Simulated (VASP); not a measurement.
## Ti4N3O (a cell with a defect): relaxation of cell and atoms with PBE

Crystal: Ti4N3O (a cell with a defect).

```xyz
8
Lattice="4.2400 0.0000 0.0000 0.0000 4.2400 0.0000 0.0000 0.0000 4.2400" Properties=species:S:1:pos:R:3 pbc="T T T"
Ti    0.0000    0.0000    0.0000
Ti    0.0000    2.1200    2.1200
Ti    2.1200    0.0000    2.1200
Ti    2.1200    2.1200    0.0000
N     2.1200    0.0000    0.0000
N     0.0000    2.1200    0.0000
N     0.0000    0.0000    2.1200
O     2.1200    2.1200    2.1200
```

The cell was built by a generator and needn't be a form met in nature.

```json
{
  "Program": "VASP 6.6.1",
  "Task": "relaxation of cell and atoms",
  "Functional": "PBE",
  "Potentials or basis": "VASP PAW PBE potentials, release 64 (Ti_sv, N, O)",
  "Cutoff": "600 eV",
  "k mesh": "10 × 10 × 10",
  "Occupations": "methfessel-paxton, width 0.2 eV",
  "Spin": "no spin polarisation",
  "Further INCAR settings": "ALGO = Normal; EDIFF = 1e-06; IBRION = 2; EDIFFG = -0.005; NSW = 60; ISIF = 3"
}
```

```yaml
Relaxed_volume: 9.64 Å³/atom
Relaxed_cell: a = 4.257 Å, b = 4.257 Å, c = 4.257 Å, α = 90.00°, β = 90.00°, γ = 90.00°
Space_group_after_relaxing_to_0.05_Å: Pm-3m (No. 221)
Energy_gained_by_relaxing: 1.1 meV/atom
Ionic_steps: 3
Pressure_after_relaxing: 0.0 GPa
Band_gap_on_the_k_mesh: none (metal or under the smearing width)
```

Step by step:
| step | energy change (eV) | largest force (eV/Å) | pressure (GPa) | volume (Å³) |
| --- | --- | --- | --- | --- |
| 1 | 0.0000 | 0.0000 | 3.13 | 76.23 |
| 2 | 0.0055 | 0.0000 | -3.82 | 78.30 |
| 3 | -0.0087 | 0.0000 | -0.02 | 77.13 |

Final structure:
```xyz
8
Lattice="4.2566 0.0000 0.0000 0.0000 4.2566 0.0000 0.0000 0.0000 4.2566" Properties=species:S:1:pos:R:3 pbc="T T T"
Ti    0.0000    0.0000    0.0000
Ti    0.0000    2.1283    2.1283
Ti    2.1283    0.0000    2.1283
Ti    2.1283    2.1283    0.0000
N     2.1283    0.0000    0.0000
N     0.0000    2.1283    0.0000
N     0.0000    0.0000    2.1283
O     2.1283    2.1283    2.1283
```

Levels at points of the mesh, in eV from the Fermi level:
```tsv
k point	band 30	band 31	band 32	band 33	band 34	band 35	band 36	band 37	band 38	band 39
(0.00, 0.00, 0.00)	-3.16	-3.16	-3.16	-2.41	-2.41	-2.41	-0.72	-0.72	-0.72	0.49
(0.50, 0.00, 0.00)	-4.18	-3.31	-3.31	-2.15	-2.02	0.36	0.36	0.79	0.79	0.94
(0.50, 0.50, 0.00)	-5.12	-5.12	-5.09	0.34	0.73	0.81	0.81	0.84	1.40	1.40
(0.50, 0.50, 0.50)	-5.51	-5.46	-5.46	1.37	1.37	1.37	1.49	1.49	1.49	1.60
```

Run time: 3.3 min on 4 MPI ranks on Intel(R) Xeon(R) Platinum 8559C (Emerald Rapids), with other jobs on the host, peak memory 0.33 GiB a rank.

Caveat: an odd number of electrons without spin polarisation forces a metal; a magnetic or distorted state may lie lower; semilocal functionals often make such compounds metallic where correlation or magnetic order opens a gap, which also shifts bond lengths.
